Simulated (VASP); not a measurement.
Computed with r2SCAN meta-GGA, VASP's PBE PAW potentials (set 64) (plane waves; VASP 6.6.1).

Gaps are without spin-orbit coupling.

**Question.** Order these relaxed crystals by band gap, smallest first: HfO2, Fm-3m (225); Na2S, Fm-3m (225); SrIF, P4/nmm (129); NaCl, Fm-3m (225).

**Answer.** Na2S, Fm-3m (225) (3.15 eV), HfO2, Fm-3m (225) (4.36 eV), SrIF, P4/nmm (129) (5.07 eV), NaCl, Fm-3m (225) (6.05 eV)
